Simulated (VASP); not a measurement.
# CsRe (F-43m) in VASP: a series of runs, part 2 of 2

VASP 6.6.1.

### Step 3. Band structure, TPSS

File INCAR:

```
  ALGO = Normal
  EDIFF = 1E-7
  ENCUT = 520
  ISIF = 2
  ISMEAR = -1
  LASPH = T
  LCHARG = F
  LMAXMIX = 4
  LMIXTAU = T
  LREAL = F
  LWAVE = F
  METAGGA = TPSS
  NBANDS = 15
  NELM = 100
  PREC = Accurate
  SIGMA = 0.05
```

File KPOINTS:

```
k-points
0
Gamma
  7 7 7
```

File POSCAR:

```
CsRe
1.0
    0.0000000000      3.4223023900      3.4223023900
    3.4223023900      0.0000000000      3.4223023900
    3.4223023900      3.4223023900      0.0000000000
Cs Re
1 1
Direct
    0.2500000000      0.2500000000      0.2500000000
    0.5000000000      0.5000000000      0.5000000000
```

File KPOINTS_OPT:

```
path GXWKGLUWLK,UX
10
line-mode
reciprocal
 0.0000000000  0.0000000000  0.0000000000  G
 0.5000000000  0.0000000000  0.5000000000  X

 0.5000000000  0.0000000000  0.5000000000  X
 0.5000000000  0.2500000000  0.7500000000  W

 0.5000000000  0.2500000000  0.7500000000  W
 0.3750000000  0.3750000000  0.7500000000  K

 0.3750000000  0.3750000000  0.7500000000  K
 0.0000000000  0.0000000000  0.0000000000  G

 0.0000000000  0.0000000000  0.0000000000  G
 0.5000000000  0.5000000000  0.5000000000  L

 0.5000000000  0.5000000000  0.5000000000  L
 0.6250000000  0.2500000000  0.6250000000  U

 0.6250000000  0.2500000000  0.6250000000  U
 0.5000000000  0.2500000000  0.7500000000  W

 0.5000000000  0.2500000000  0.7500000000  W
 0.5000000000  0.5000000000  0.5000000000  L

 0.5000000000  0.5000000000  0.5000000000  L
 0.3750000000  0.3750000000  0.7500000000  K

 0.6250000000  0.2500000000  0.6250000000  U
 0.5000000000  0.0000000000  0.5000000000  X
```

Potentials or basis: VASP PAW PBE potentials, release 64 (Cs_sv, Re).

Launch:

```console
cat potpaw_PBE.64/Cs_sv/POTCAR potpaw_PBE.64/Re/POTCAR > POTCAR
mpirun -np 1 vasp_std > vasp.out
```

OUTCAR:

```text
EDIFF = 1E-7
   ENCUT = 520
   ISIF = 2
   ISMEAR = -1
   LASPH = T
   LREAL = F
   METAGGA = TPSS
   NELM = 100
   PREC = Accurate

 ion  position               nearest neighbor table
   1  0.250  0.250  0.250-   2 2.96   2 2.96   2 2.96   2 2.96
   2  0.500  0.500  0.500-   1 2.96   1 2.96   1 2.96   1 2.96

  LATTYP: Found a face centered cubic cell.
 ALAT       =     6.8446047800

  Lattice vectors:

 A1 = (   0.0000000000,   3.4223023900,   3.4223023900)
 A2 = (   3.4223023900,   0.0000000000,   3.4223023900)
 A3 = (   3.4223023900,   3.4223023900,   0.0000000000)

Analysis of symmetry for initial positions (statically):
=====================================================================
 Subroutine PRICEL returns:
 Original cell was already a primitive cell.

 Routine SETGRP: Setting up the symmetry group for a
 face centered cubic supercell.

 Subroutine GETGRP returns: Found 24 space group operations
 (whereof 24 operations were pure point group operations)
 out of a pool of 48 trial point group operations.

The static configuration has the point symmetry T_d .

Analysis of symmetry for dynamics (positions and initial velocities):
=====================================================================
 Subroutine PRICEL returns:
 Original cell was already a primitive cell.

 Routine SETGRP: Setting up the symmetry group for a
 face centered cubic supercell.

 Subroutine GETGRP returns: Found 24 space group operations
 (whereof 24 operations were pure point group operations)
 out of a pool of 48 trial point group operations.

The dynamic configuration has the point symmetry T_d .

 Subroutine INISYM returns: Found 24 space group operations
 (whereof 24 operations are pure point group operations),
 and found     1 'primitive' translations

----------------------------------------------------------------------------------------

                                     Primitive cell

  volume of cell :      80.1651

  direct lattice vectors                    reciprocal lattice vectors
     0.000000000  3.422302390  3.422302390    -0.146100474  0.146100474  0.146100474
     3.422302390  0.000000000  3.422302390     0.146100474 -0.146100474  0.146100474
     3.422302390  3.422302390  0.000000000     0.146100474  0.146100474 -0.146100474

  length of vectors
     4.839866454  4.839866454  4.839866454     0.253053443  0.253053443  0.253053443

  position of ions in fractional coordinates (direct lattice)
     0.250000000  0.250000000  0.250000000
     0.500000000  0.500000000  0.500000000

  ion indices of the primitive-cell ions
   primitive index   ion index
                 1           1
                 2           2

----------------------------------------------------------------------------------------

 KPOINTS: k-points

Automatic generation of k-mesh.
 Grid dimensions read from file:
 generate k-points for:    7    7    7

 Generating k-lattice:

  Cartesian coordinates                     Fractional coordinates (reciprocal lattice)
    -0.020871496  0.020871496  0.020871496     0.142857143  0.000000000  0.000000000
[... 21 lines left out ...]
  0.285714  0.142857  0.000000     24.000000
[... 12 lines left out ...]
 -0.428571  0.428571  0.142857     24.000000
 -0.285714  0.428571  0.142857     24.000000
   k-points           NKPTS =     20   k-points in BZ     NKDIM =     20   number of bands    NBANDS=     15
   number of dos      NEDOS =    301   number of ions     NIONS =      2
   total plane-waves  NPLWV =  46656
   dimension x,y,z NGX =    36 NGY =   36 NGZ =   36
   dimension x,y,z NGXF=    72 NGYF=   72 NGZF=   72
   ions per type =               1   1
   NGX,Y,Z   is equivalent  to a cutoff of  12.37, 12.37, 12.37 a.u.
   NGXF,Y,Z  is equivalent  to a cutoff of  24.73, 24.73, 24.73 a.u.
 SYSTEM =  unknown system
   PREC   = accura    normal or accurate (medium, high low for compatibility)
   ISTART =      0    job   : 0-new  1-cont  2-samecut
   ICHARG =      2    charge: 1-file 2-atom 10-const
   ISPIN  =      1    spin polarized calculation?
   LNONCOLLINEAR =      F non collinear calculations
   LSORBIT =      F    spin-orbit coupling
   LASPH  =      T    aspherical Exc in radial PAW
   ENCUT  =  520.0 eV  38.22 Ry    6.18 a.u.   9.00  9.00  9.00*2*pi/ulx,y,z
   NELM   =    100;   NELMIN=  2; NELMDL= -5     # of ELM steps
   EDIFF  = 0.1E-06   stopping-criterion for ELM
   LREAL  =      F    real-space projection
   EDIFFG = 0.1E-05   stopping-criterion for IOM
   NSW    =      0    number of steps for IOM
   IBRION =     -1    ionic relax: 0-MD 1-quasi-New 2-CG
   NFREE  =      0    steps in history (QN), initial steepest desc. (CG)
   ISIF   =      2    stress and relaxation
   ISYM   =      2    0-nonsym 1-usesym 2-fastsym
   POTIM  = 0.5000    time-step for ionic-motion
   TEBEG  =    0.0;   TEEND  =   0.0 temperature during run
   PSTRESS=    0.0 pullay stress
   NELECT =      16.0000    total number of electrons
   NUPDOWN=      -1.0000    fix difference up-down
   EMIN   =  10.00;   EMAX   =-10.00  energy-range for DOS
   EFERMI =   0.00;   METHOD = LEGACY
   ISMEAR =    -1;   SIGMA  =   0.05  broadening in eV -4-tet -1-fermi 0-gaus
   EFERMI_NEDOS =   21; number of points for ismear=-14 and -15
   IALGO  =     38    algorithm
   IMIX   =      4    mixing-type and parameters
     AMIX     =   0.40;   BMIX     =  1.00
     AMIX_MAG =   1.60;   BMIX_MAG =  1.00
  volume/ion in A,a.u.               =      40.08       270.49
  Fermi-wavevector in a.u.,A,eV,Ry     =   0.956724  1.807945 12.453683  0.915320
  Thomas-Fermi vector in A             =   2.085677
   LORBIT       =      0    0 simple, 1 ext, 2 COOP (PROOUT), +10 PAW based schemes
   METAGGA = TPSS    functional components
   LHFCALC =     F    Hartree Fock is set to
   AEXX    =    0.0000 exact exchange contribution
   IVDW    =     0    specifies the selected vdW correction
   LEPSILON=     F    determine dielectric tensor
   LRPA    =     F    only Hartree local field effects (RPA)
 non-spin polarized calculation
  energy-cutoff  :      520.00
  volume of cell :       80.17
 maximum number of plane-waves:      2180
   NGX = 17   NGY = 17   NGZ = 17

 number of electron      16.0000002 magnetization

 Free energy of the ion-electron system (eV)
  ---------------------------------------------------
  ext. energy  EPLUGINS =         0.00000000
  ---------------------------------------------------
  free energy    TOTEN  =       -13.30568733 eV

  energy without entropy =      -13.23628855  energy(sigma->0) =      -13.27098794

 E-fermi :   1.2991     XC(G=0):  -8.6873

 val. band max:        1.2785944384   @ k =   0.4286   0.2857   0.0000
 cond. band min:       1.3361064124   @ k =  -0.1429   0.1429   0.0000
 fundamental gap:      0.0575119740
 Fermi energy:         1.2990957034

 k-point     1 :       0.0000    0.0000    0.0000
  band No.  band energies     occupation
      1     -20.8435      2.00000
      2      -7.7214      2.00000
      3      -7.7214      2.00000
      4      -7.7214      2.00000
      5      -1.0351      2.00000
      6       0.5904      2.00000
      7       0.5904      2.00000
      8       1.7921      0.00010
      9       1.7921      0.00010
     10       1.7921      0.00010
     11       4.7291      0.00000
     12       4.7291      0.00000
     13       4.7291      0.00000
     14       8.1214      0.00000
[... 329 lines left out ...]
      2      -8.0937      2.00000
      3      -7.8962      2.00000
      4      -7.7406      2.00000
      5       0.1985      2.00000
      6       0.3857      2.00000
      7       0.7945      1.99992
      8       1.2632      1.34419
      9       1.5150      0.02631
     10       1.7876      0.00011
     11       4.1802      0.00000
     12       4.9293      0.00000
     13       6.1701      0.00000
     14       7.3700      0.00000
     15       8.9168      0.00000

------------------------ aborting loop because EDIFF is reached ----------------------------------------

  FORCE on cell =-STRESS in cart. coord.  units (eV):
  Direction    XX          YY          ZZ          XY          YZ          ZX
  --------------------------------------------------------------------------------------
  -------------------------------------------------------------------------------------
  Total       -0.6728483     -0.6728483     -0.6728483      0.0000000     -0.0000000      0.0000000
  in kB      -13.4475333    -13.4475333    -13.4475333      0.0000000     -0.0000000      0.0000000
  external PRESSURE =     -13.4475333 kB  Pullay stress =       0.0000000 kB

 VOLUME and BASIS-vectors are now :
 -----------------------------------------------------------------------------
  energy-cutoff  :      520.00
  volume of cell :       80.17
      direct lattice vectors                 reciprocal lattice vectors
     0.000000000  3.422302390  3.422302390    -0.146100474  0.146100474  0.146100474
     3.422302390  0.000000000  3.422302390     0.146100474 -0.146100474  0.146100474
     3.422302390  3.422302390  0.000000000     0.146100474  0.146100474 -0.146100474

 POSITION                                       TOTAL-FORCE (eV/Angst)
 -----------------------------------------------------------------------------------
      1.71115      1.71115      1.71115         0.000000      0.000000      0.000000
      3.42230      3.42230      3.42230        -0.000000     -0.000000     -0.000000
 -----------------------------------------------------------------------------------
    total drift:                                0.000000      0.000000      0.000000

  FREE ENERGIE OF THE ION-ELECTRON SYSTEM (eV)
  ---------------------------------------------------
  free  energy   TOTEN  =       -13.3056873286 eV

  energy  without entropy=      -13.2362885463  energy(sigma->0) =      -13.27098794
```

It took 5.9 min on 1 thread of Intel Xeon Platinum 8259CL at 2.50GHz (Skylake/Cascade Lake), shared host; peak memory 0.22 GiB.

Results:

```
Free energy             : -13.3057 eV
Pressure                : -1.3 GPa
Band gap along the path : none (metal or under the smearing width)
```

Levels at the corners of the path, in eV from the Fermi level:
```
point  band 4  band 5  band 6  band 7  band 8  band 9  band 10  band 11  band 12  band 13
    Γ   -9.02   -2.33   -0.71   -0.71    0.49    0.49     0.49     3.43     3.43     3.43
    X   -9.04   -1.12   -1.03   -0.23   -0.17   -0.17     0.88     2.02     4.95     5.89
    X   -9.04   -1.12   -1.03   -0.23   -0.17   -0.17     0.88     2.02     4.95     5.89
    W   -9.05   -1.10   -0.98   -0.49   -0.05    0.25     0.55     3.00     3.47     4.83
    W   -9.05   -1.10   -0.98   -0.49   -0.05    0.25     0.55     3.00     3.47     4.83
    K   -9.03   -1.14   -0.83   -0.53   -0.02    0.09     0.56     2.53     4.38     4.81
    K   -9.03   -1.14   -0.83   -0.53   -0.02    0.09     0.56     2.53     4.38     4.81
    Γ   -9.02   -2.33   -0.71   -0.71    0.49    0.49     0.49     3.43     3.43     3.43
    Γ   -9.02   -2.33   -0.71   -0.71    0.49    0.49     0.49     3.43     3.43     3.43
    L   -9.02   -0.68   -0.58   -0.58   -0.50    0.04     0.04     2.76     4.23     4.23
    L   -9.02   -0.68   -0.58   -0.58   -0.50    0.04     0.04     2.76     4.23     4.23
    U   -9.03   -1.14   -0.83   -0.53   -0.02    0.09     0.56     2.53     4.38     4.81
    U   -9.03   -1.14   -0.83   -0.53   -0.02    0.09     0.56     2.53     4.38     4.81
    W   -9.05   -1.10   -0.98   -0.49   -0.05    0.25     0.55     3.00     3.47     4.83
    W   -9.05   -1.10   -0.98   -0.49   -0.05    0.25     0.55     3.00     3.47     4.83
    L   -9.02   -0.68   -0.58   -0.58   -0.50    0.04     0.04     2.76     4.23     4.23
    L   -9.02   -0.68   -0.58   -0.58   -0.50    0.04     0.04     2.76     4.23     4.23
    K   -9.03   -1.14   -0.83   -0.53   -0.02    0.09     0.56     2.53     4.38     4.81
    U   -9.03   -1.14   -0.83   -0.53   -0.02    0.09     0.56     2.53     4.38     4.81
    X   -9.04   -1.12   -1.03   -0.23   -0.17   -0.17     0.88     2.02     4.95     5.89
```

Caveat: the PAW data sets were made with another functional, which shifts forces and pressure a little; spin-orbit coupling is left out, which moves the levels of the heavy elements.

### Step 4. Band structure, TB-mBJ

POSCAR is that of step 3.

File INCAR.step1:

```
  ALGO = Normal
  EDIFF = 1E-5
  ENCUT = 520
  GGA = PE
  ISIF = 2
  ISMEAR = -1
  LASPH = T
  LCHARG = F
  LMAXMIX = 4
  LREAL = F
  LWAVE = T
  NBANDS = 15
  NELM = 100
  PREC = Accurate
  SIGMA = 0.05
```

File INCAR.step2:

```
  ALGO = Normal
  EDIFF = 1E-7
  ENCUT = 520
  ISIF = 2
  ISMEAR = -1
  ISTART = 1
  LASPH = T
  LCHARG = F
  LMAXMIX = 4
  LREAL = F
  LWAVE = F
  METAGGA = MBJ
  NBANDS = 15
  NELM = 100
  PREC = Accurate
  SIGMA = 0.05
```

KPOINTS is that of step 3.

KPOINTS_OPT is that of step 3.

Launch:

```console
cat potpaw_PBE.64/Cs_sv/POTCAR potpaw_PBE.64/Re/POTCAR > POTCAR
cp INCAR.step1 INCAR
mpirun -np 1 vasp_std > vasp.out
cp INCAR.step2 INCAR
mpirun -np 1 vasp_std > vasp.out
```

Run time: 5 min. Hardware: 1 thread of Intel Xeon Platinum 8259CL at 2.50GHz (Skylake/Cascade Lake), shared host; peak memory 0.24 GiB.

Results (log left out):

- Band gap along the path: none (metal or under the smearing width)

Levels at the corners of the path, in eV from the Fermi level:
```tsv
point	band 5	band 6	band 7	band 8	band 9	band 10	band 11	band 12
Γ	-2.16	-0.89	-0.89	0.47	0.47	0.47	3.29	3.29
X	-1.22	-0.97	-0.39	-0.16	-0.16	0.81	2.02	5.08
X	-1.22	-0.97	-0.39	-0.16	-0.16	0.81	2.02	5.08
W	-1.06	-1.06	-0.63	-0.02	0.20	0.49	2.90	3.46
W	-1.06	-1.06	-0.63	-0.02	0.20	0.49	2.90	3.46
K	-1.16	-0.88	-0.64	0.00	0.04	0.51	2.50	4.53
K	-1.16	-0.88	-0.64	0.00	0.04	0.51	2.50	4.53
Γ	-2.16	-0.89	-0.89	0.47	0.47	0.47	3.29	3.29
Γ	-2.16	-0.89	-0.89	0.47	0.47	0.47	3.29	3.29
L	-0.75	-0.75	-0.64	-0.43	0.03	0.03	2.89	4.04
L	-0.75	-0.75	-0.64	-0.43	0.03	0.03	2.89	4.04
U	-1.16	-0.88	-0.64	0.00	0.04	0.51	2.50	4.53
U	-1.16	-0.88	-0.64	0.00	0.04	0.51	2.50	4.53
W	-1.06	-1.06	-0.63	-0.02	0.20	0.49	2.90	3.46
W	-1.06	-1.06	-0.63	-0.02	0.20	0.49	2.90	3.46
L	-0.75	-0.75	-0.64	-0.43	0.03	0.03	2.89	4.04
L	-0.75	-0.75	-0.64	-0.43	0.03	0.03	2.89	4.04
K	-1.16	-0.88	-0.64	0.00	0.04	0.51	2.50	4.53
U	-1.16	-0.88	-0.64	0.00	0.04	0.51	2.50	4.53
X	-1.22	-0.97	-0.39	-0.16	-0.16	0.81	2.02	5.08
```

Caveat: the PAW data sets were made with another functional, which shifts forces and pressure a little; spin-orbit coupling is left out, which moves the levels of the heavy elements.

### Step 5. The runs side by side

| level | pressure (GPa) |
| --- | --- |
| SCAN | -0.8 |
| TPSS | -1.3 |
| TB-mBJ | - |

Alike in all rows: task band structure; potentials or basis VASP PAW PBE potentials, release 64 (Cs_sv, Re); no spin polarisation; cell as given; k mesh 7 × 7 × 7; cutoff (eV) 520; smearing fermi-dirac 0.05 eV.

Caveats: the PAW data sets were made with another functional, which shifts forces and pressure a little; spin-orbit coupling is left out, which moves the levels of the heavy elements.

Total energies depend on the potentials used, so only differences within one code and one set of settings carry meaning.
